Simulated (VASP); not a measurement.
## CdS (Greenockite): exact exchange and RPA correlation

How do cheaper functionals compare with the RPA for CdS (Greenockite), and at what cost? The scan starts from a database cell, scaled to the smallest volume of the series. The cell is of the wurtzite type, one of the forms listed for this formula, which need not be the common one. Left out of this account: at least 1 further run (self-consistent run: the chain at volume ratio 1.02 didn't finish). The start is a cell from a database of measured crystal structures.

Method: LDA; plane waves and PAW (Cd_GW, S_GW), in the first sound run; inputs show where later runs differ, in VASP 6.6.1.

The database entry behind the starting cell differs from later determinations by our own check (about 0.35 % long), so it need not match the best structure at ambient conditions.

## 1. The structure

The structure is hexagonal, space group P6_3mc (No. 186). The conventional cell has a = 4.036 Å, b = 4.036 Å, c = 6.552 Å, α = 90.00°, β = 90.00°, γ = 120.00°. Cd has 4 S at 2.46 to 2.47 Å nearest. S has 4 Cd at 2.46 to 2.47 Å nearest. Farther neighbours and most contacts between anions are not listed.

## 2. Orbitals, volume ratio 0.92

RPA gives no stress here, so the energy is scanned over volumes, at one cutoff and mesh. Volumes are given as ratios to a reference cell, and this first cell is that cell scaled to 0.92. Each point starts from LDA orbitals, tightly converged.

Contents of INCAR:

```
SYSTEM = CdS
PREC = Accurate
ENCUT = 350
EDIFF = 1E-08
NELM = 100
ISMEAR = 0
SIGMA = 0.05
LREAL = .FALSE.
ALGO = Normal
GGA = CA
NBANDS = 24
LORBIT = 11
LWAVE = .TRUE.
LCHARG = .FALSE.
KPAR = 4
```

Contents of POSCAR:

```
CdS
1.0
    4.0362436288      0.0000000000      0.0000000000
   -2.0181218144      3.4954895184      0.0000000000
    0.0000000000      0.0000000000      6.5523309222
Cd S
2 2
Direct
    0.6666666667      0.3333333333      0.5000000000
    0.3333333333      0.6666666667      0.0000000000
    0.6666666667      0.3333333333      0.8750000000
    0.3333333333      0.6666666667      0.3750000000
```

Contents of KPOINTS:

```
Automatic mesh
0
Gamma
4 4 2
0 0 0
```

PAW data sets: Cd_GW and S_GW (LDA family, release 64).

The run is started by

```
$ mpirun -np 4 vasp_std
```

Output:

```text
[banner, memory and clock lines left out]
running    4 mpi-ranks, on    1 nodes
 distrk:  each k-point on    1 cores,    4 groups
 distr:  one band on    1 cores,    1 groups

 POSCAR found type information on POSCAR CdS
 POSCAR found :  2 types and       4 ions
 LDA part: xc-table for (Slater(with rela. corr.)+CA(PZ))
 , standard interpolation
 POSCAR, INCAR and KPOINTS ok, starting setup
 FFT: planning ... GRIDC
 FFT: planning ... GRID_SOFT
 FFT: planning ... GRID
 WAVECAR not read
 entering main loop
       N       E                     dE             d eps       ncg     rms          rms(c)
DAV:   1     0.198784139316E+03    0.19878E+03   -0.14389E+04   400   0.104E+03
DAV:   2    -0.487795190072E+01   -0.20366E+03   -0.19899E+03   568   0.349E+02
DAV:   3    -0.154258315724E+02   -0.10548E+02   -0.10501E+02   584   0.762E+01
DAV:   4    -0.159079757669E+02   -0.48214E+00   -0.48197E+00   656   0.157E+01
DAV:   5    -0.159244668922E+02   -0.16491E-01   -0.16490E-01   624   0.268E+00    0.119E+01
DAV:   6    -0.149067549596E+02    0.10177E+01   -0.19214E+00   536   0.159E+01    0.907E+00
DAV:   7    -0.148624666483E+02    0.44288E-01   -0.99364E-01   528   0.585E+00    0.271E+00
DAV:   8    -0.148437323445E+02    0.18734E-01   -0.15967E-01   544   0.380E+00    0.382E-01
DAV:   9    -0.148413094175E+02    0.24229E-02   -0.21963E-02   560   0.193E+00    0.813E-02
DAV:  10    -0.148411425009E+02    0.16692E-03   -0.17860E-03   592   0.491E-01    0.351E-02
DAV:  11    -0.148411678300E+02   -0.25329E-04   -0.25883E-04   624   0.125E-01    0.115E-02
DAV:  12    -0.148411717445E+02   -0.39145E-05   -0.83196E-05   616   0.890E-02    0.139E-02
DAV:  13    -0.148411658173E+02    0.59272E-05   -0.31444E-05   528   0.640E-02    0.138E-03
DAV:  14    -0.148411660817E+02   -0.26445E-06   -0.28391E-06   552   0.122E-02    0.795E-04
DAV:  15    -0.148411660680E+02    0.13728E-07   -0.21119E-07   680   0.365E-03    0.411E-04
DAV:  16    -0.148411660684E+02   -0.39063E-09   -0.10105E-08   384   0.849E-04
   1 F= -.14841166E+02 E0= -.14841166E+02  d E =-.183077E-13
 writing wavefunctions
```

Wall time 3.4 s (4 MPI ranks of Intel Xeon 6975P-C (Granite Rapids), shared host); peak memory 0.6 GiB.

Lines that name or quote the potential files are left out of all logs, and their timing lines are given in words.

Parts of OUTCAR (step 2):

```text
ion  position               nearest neighbor table
   1  0.667  0.333  0.500-   3 2.46   4 2.47   4 2.47   4 2.47
   2  0.333  0.667  0.000-   4 2.46   3 2.47   3 2.47   3 2.47
   3  0.667  0.333  0.875-   1 2.46   2 2.47   2 2.47   2 2.47
   4  0.333  0.667  0.375-   2 2.46   1 2.47   1 2.47   1 2.47

  LATTYP: Found a hexagonal cell.
 ALAT       =     4.0362436288
 C/A-ratio  =     1.6233734940

 Subroutine GETGRP returns: Found 12 space group operations
 (whereof  6 operations were pure point group operations)

The static configuration has the point symmetry C_3v.
 The point group associated with its full space group is C_6v.

 Found      8 irreducible k-points:

   k-points           NKPTS =      8   k-points in BZ     NKDIM =      8   number of bands    NBANDS=     24

   dimension x,y,z NGX =    28 NGY =   28 NGZ =   40
   dimension x,y,z NGXF=    56 NGYF=   56 NGZF=   80

   ENCUT  =  350.0 eV  25.72 Ry    5.07 a.u.   6.16  6.16 10.00*2*pi/ulx,y,z

   NELECT =      36.0000    total number of electrons

 k-points in reciprocal lattice and weights: Automatic mesh
   0.00000000  0.00000000  0.00000000       0.031
   0.25000000  0.00000000  0.00000000       0.188
   0.50000000  0.00000000  0.00000000       0.094
   0.25000000  0.25000000  0.00000000       0.188
   0.00000000  0.00000000  0.50000000       0.031
   0.25000000  0.00000000  0.50000000       0.188
   0.50000000  0.00000000  0.50000000       0.094
   0.25000000  0.25000000  0.50000000       0.188

 average (electrostatic) potential at core
       1 -68.2863       2 -68.2863       3 -90.7951       4 -90.7951

 E-fermi :   3.4336

 k-point     1 :       0.0000    0.0000    0.0000
  band No.  band energies     occupation
    ...
     14       2.2799      2.00000
     15       2.2799      2.00000
     16       3.1216      2.00000
     17       3.1821      2.00000
     18       3.1821      2.00000
     19       4.2946      0.00000
     20       5.8235      0.00000
     21       9.4146      0.00000
     22       9.4146      0.00000
     23       9.7440      0.00000
    ...

 k-point     2 :       0.2500    0.0000    0.0000
  band No.  band energies     occupation
    ...
     14       0.3747      2.00000
     15       1.0611      2.00000
     16       1.5789      2.00000
     17       2.5785      2.00000
     18       2.7446      2.00000
     19       6.1457      0.00000
     20       7.0586      0.00000
     21       8.4724      0.00000
     22       9.4045      0.00000
     23      10.0215      0.00000
    ...

 k-point     3 :       0.5000    0.0000    0.0000
  band No.  band energies     occupation
    ...
     14      -0.7374      2.00000
     15       0.1036      2.00000
     16       0.9826      2.00000
     17       1.6299      2.00000
     18       2.3119      2.00000
     19       6.8186      0.00000
     20       6.8414      0.00000
     21       8.0347      0.00000
     22       9.6386      0.00000
     23       9.9832      0.00000
    ...

  Total        1.0740782      1.0740782      1.4014742      0.0000000     -0.0000000      0.0000000
  in kB       18.6150970     18.6150970     24.2892720      0.0000000     -0.0000000      0.0000000
  external PRESSURE =      20.5064887 kB  Pullay stress =       0.0000000 kB

  energy-cutoff  :      350.00
  volume of cell :       92.44
      direct lattice vectors                 reciprocal lattice vectors
     4.036243629  0.000000000  0.000000000     0.247755114  0.143041482  0.000000000
    -2.018121814  3.495489518  0.000000000     0.000000000  0.286082963  0.000000000
     0.000000000  0.000000000  6.552330922     0.000000000  0.000000000  0.152617444

 POSITION                                       TOTAL-FORCE (eV/Angst)
 -----------------------------------------------------------------------------------
      2.01812      1.16516      3.27617        -0.000000     -0.000000     -0.063728
     -0.00000      2.33033      0.00000        -0.000000      0.000000     -0.063728
      2.01812      1.16516      5.73329        -0.000000      0.000000      0.063728
     -0.00000      2.33033      2.45712         0.000000      0.000000      0.063728
 -----------------------------------------------------------------------------------
    total drift:                               -0.000000     -0.000000     -0.000240

  FREE ENERGIE OF THE ION-ELECTRON SYSTEM (eV)
  ---------------------------------------------------
  free  energy   TOTEN  =       -14.8411660684 eV

  energy  without entropy=      -14.8411660684  energy(sigma->0) =      -14.84116607

 total charge
# of ion       s       p       d       f       tot
--------------------------------------------------
    1        0.523   0.496   9.719   0.030  10.769
    2        0.523   0.496   9.719   0.030  10.769
    3        1.303   2.379   0.031   0.000   3.713
    4        1.303   2.379   0.031   0.000   3.713
--------------------------------------------------
tot          3.652   5.751  19.500   0.060  28.962

[... 3 further parts left out ...]
```

The gap is read on the k-mesh alone, so it is an upper bound where the band edges lie off the mesh, and a coarse mesh can show a gap where there is none.

A gap read on the k-mesh alone can miss the band edges.

Numbers from this step:

- free energy (TOTEN): -14.84 eV
- Fermi energy: 3.434 eV
- pressure: 2.051 GPa
- gap on the k-mesh: 1.112 eV
- least direct gap on the k-mesh: 1.112 eV

## 3. Exact exchange, volume ratio 0.92

This step: Hartree-Fock energy on LDA orbitals; plane waves and PAW (Cd_GW, S_GW) (VASP 6.6.1).

The Hartree-Fock energy is evaluated once on these orbitals (ALGO = Eigenval, NELM = 1), without letting them relax. It uses the mesh of the correlation step, and the total energy is their sum.

Contents of INCAR:

```
SYSTEM = CdS
PREC = Accurate
ENCUT = 350
ISMEAR = 0
SIGMA = 0.05
LREAL = .FALSE.
GGA = CA
NBANDS = 24
ALGO = Eigenval
NELM = 1
LHFCALC = .TRUE.
AEXX = 1
ALDAC = 0
AGGAC = 0
PRECFOCK = Normal
LWAVE = .FALSE.
LCHARG = .FALSE.
```

POSCAR is that of step 2.

KPOINTS is that of step 2.

The run starts from files that an earlier step left in the folder.

The run is started by

```
$ mpirun -np 4 vasp_std
```

Output:

```text
[banner, memory and clock lines left out]
running    4 mpi-ranks, on    1 nodes
 distrk:  each k-point on    4 cores,    1 groups
 distr:  one band on    1 cores,    4 groups

 POSCAR found type information on POSCAR CdS
 POSCAR found :  2 types and       4 ions
 LDA part: xc-table for (Slater(with rela. corr.)+CA(PZ))
 , standard interpolation
 found WAVECAR, reading the header
 POSCAR, INCAR and KPOINTS ok, starting setup
 FFT: planning ... GRIDC
 FFT: planning ... GRID_SOFT
 FFT: planning ... GRID
 reading WAVECAR
 the WAVECAR file was read successfully
 initial charge from wavefunction
 entering main loop
       N       E                     dE             d eps       ncg     rms          rms(c)
EIG:   1    -0.230921299049E+02   -0.23092E+02    0.00000E+00     0   0.000E+00
   1 F= -.23092130E+02 E0= -.23092130E+02  d E =-.183077E-13
```

It took 22 s on 4 MPI ranks; peak memory 0.47 GiB; 84 s of CPU time.

From OUTCAR (step 3):

```text
 Found      8 irreducible k-points:

   k-points           NKPTS =      8   k-points in BZ     NKDIM =     32   number of bands    NBANDS=     24

   NELECT =      36.0000    total number of electrons

  exchange ACFDT corr.  =        -0.00000000  see jH, gK, PRB 81, 115126

 E-fermi :   3.4336

 k-point     1 :       0.0000    0.0000    0.0000
  band No.  band energies     occupation
    ...
     14      -0.7259      2.00000
     15      -0.7259      2.00000
     16       0.3967      2.00000
     17       0.4379      2.00000
     18       0.4379      2.00000
     19       8.7309      0.00000
     20      10.6360      0.00000
     21      14.6836      0.00000
     22      14.6836      0.00000
     23      15.1337      0.00000
    ...

 k-point     2 :       0.2500    0.0000    0.0000
  band No.  band energies     occupation
    ...
     14      -3.0660      2.00000
     15      -2.0421      2.00000
     16      -1.5989      2.00000
     17      -0.2654      2.00000
     18      -0.1179      2.00000
     19      10.7613      0.00000
     20      12.0276      0.00000
     21      13.5847      0.00000
     22      14.6035      0.00000
     23      15.4674      0.00000
    ...

 POSITION                                       TOTAL-FORCE (eV/Angst)
 -----------------------------------------------------------------------------------
      2.01812      1.16516      3.27617         0.000000      0.000000     -0.079946
     -0.00000      2.33033      0.00000        -0.000000     -0.000000     -0.079946
      2.01812      1.16516      5.73329         0.000000     -0.000000      0.079946
     -0.00000      2.33033      2.45712         0.000000      0.000000      0.079946
 -----------------------------------------------------------------------------------
    total drift:                               -0.000002      0.000000     -0.025121

  FREE ENERGIE OF THE ION-ELECTRON SYSTEM (eV)
  ---------------------------------------------------
  free  energy   TOTEN  =       -23.0921299049 eV

  energy  without entropy=      -23.0921299049  energy(sigma->0) =      -23.09212990

[... 8 parts as in an earlier step ...]

[... 5 further parts left out ...]
```

The k-mesh is coarse for unscreened exact exchange, which converges slowly with it.

This step gave:

| Property | Result |
| --- | --- |
| free energy (TOTEN) | -23.09 eV |

The Hartree-Fock energy on these orbitals is -5.7730 eV an atom.

## 4. Empty bands, volume ratio 0.92

This step: LDA; plane waves and PAW (Cd_GW, S_GW) (VASP 6.6.1).

ALGO = Exact makes the empty bands from the converged ground state in one step. LOPTICS writes the k-derivatives of the orbitals (WAVEDER), which give the long-wavelength limit of the screening.

Contents of INCAR:

```
SYSTEM = CdS
PREC = Accurate
ENCUT = 350
ISMEAR = 0
SIGMA = 0.05
LREAL = .FALSE.
GGA = CA
NBANDS = 1200
ALGO = Exact
NELM = 1
LWAVE = .TRUE.
LCHARG = .FALSE.
LOPTICS = .TRUE.
NEDOS = 1000
CSHIFT = 0.1
```

POSCAR is that of step 3.

KPOINTS is that of step 3.

The run is started by

```
$ mpirun -np 4 vasp_std
```

Output:

```text
[banner, memory and clock lines left out]
running    4 mpi-ranks, on    1 nodes
 distrk:  each k-point on    4 cores,    1 groups
 distr:  one band on    1 cores,    4 groups

 POSCAR found type information on POSCAR CdS
 POSCAR found :  2 types and       4 ions
 LDA part: xc-table for (Slater(with rela. corr.)+CA(PZ))
 , standard interpolation
 found WAVECAR, reading the header
  number of bands has changed, file:    24 present:  1200
  trying to continue reading WAVECAR, but it might fail
 POSCAR, INCAR and KPOINTS ok, starting setup
 FFT: planning ... GRIDC
 FFT: planning ... GRID_SOFT
 FFT: planning ... GRID
 reading WAVECAR
 random initialization beyond band           24
 the WAVECAR file was read successfully
 initial charge from wavefunction
 entering main loop
       N       E                     dE             d eps       ncg     rms          rms(c)
DIA:   1    -0.148411660692E+02   -0.14841E+02    0.00000E+00     0   0.000E+00
   1 F= -.14841166E+02 E0= -.14841166E+02  d E =-.638595E-38
 writing wavefunctions
 optical routines
 imaginary and real dielectric function
 recalculating local potential from charge density
 direction            1
 direction            2
 direction            3
```

It took 13 s on 4 MPI ranks; peak memory 1 GiB.

Parts of OUTCAR (step 4):

```text
 Found      8 irreducible k-points:

   k-points           NKPTS =      8   k-points in BZ     NKDIM =      8   number of bands    NBANDS=   1200

   NELECT =      36.0000    total number of electrons

 E-fermi :   3.6338

 k-point     1 :       0.0000    0.0000    0.0000
  band No.  band energies     occupation
    ...
     14       2.2800      2.00000
     15       2.2800      2.00000
     16       3.1217      2.00000
     17       3.1821      2.00000
     18       3.1821      2.00000
     19       4.2946      0.00000
     20       5.8235      0.00000
     21       9.4146      0.00000
     22       9.4146      0.00000
     23       9.7439      0.00000
    ...

 k-point     2 :       0.2500    0.0000    0.0000
  band No.  band energies     occupation
    ...
     14       0.3747      2.00000
     15       1.0611      2.00000
     16       1.5789      2.00000
     17       2.5786      2.00000
     18       2.7446      2.00000
     19       6.1457      0.00000
     20       7.0586      0.00000
     21       8.4724      0.00000
     22       9.4045      0.00000
     23      10.0215      0.00000
    ...

  Total        1.0757134      1.0757134      1.4031650      0.0000000      0.0000000     -0.0000000
  in kB       18.6434370     18.6434370     24.3185755      0.0000000      0.0000000     -0.0000000
  external PRESSURE =      20.5351499 kB  Pullay stress =       0.0000000 kB

 POSITION                                       TOTAL-FORCE (eV/Angst)
 -----------------------------------------------------------------------------------
      2.01812      1.16516      3.27617         0.000000      0.000000     -0.063726
     -0.00000      2.33033      0.00000         0.000000      0.000000     -0.063726
      2.01812      1.16516      5.73329         0.000000      0.000000      0.063726
     -0.00000      2.33033      2.45712        -0.000000      0.000000      0.063726
 -----------------------------------------------------------------------------------
    total drift:                               -0.000000     -0.000000     -0.000208

  FREE ENERGIE OF THE ION-ELECTRON SYSTEM (eV)
  ---------------------------------------------------
  free  energy   TOTEN  =       -14.8411660692 eV

  energy  without entropy=      -14.8411660692  energy(sigma->0) =      -14.84116607

 plasma frequency squared (from intraband transitions) (eV^2)
  --------------------------------------------------------------------------------------
       0.000       0.000       0.000
       0.000       0.000      -0.000
       0.000       0.000       0.000

[... 9 parts as in an earlier step ...]

[... 4 further parts left out ...]
```

WAVECAR now holds 1200 bands for 36 electrons. Its independent-particle dielectric tensor has xx, yy, zz = 12.0, 12.0, 11.1 on this mesh. It isn't tested for convergence in mesh or bands and lacks local fields, and at a small direct gap a coarse mesh makes it too large.

[end of part 1 of 4]

[Lines on the potential files, build, host, timing and source positions are cut from VASP's logs without a mark.]

[Logs are printed without paths, hosts, clocks, repeated set-up lines and the standing remarks that a program may print on its own settings, such as how far it seeks lower states.]

[Hosts, paths, dates, database ids (printed as entryN), source tags and the programs' standing remarks are cut or masked in the printed files.]

[Pressures printed for these runs are not shown converged in the cutoff: they can be off by several GPa and have the wrong sign.]
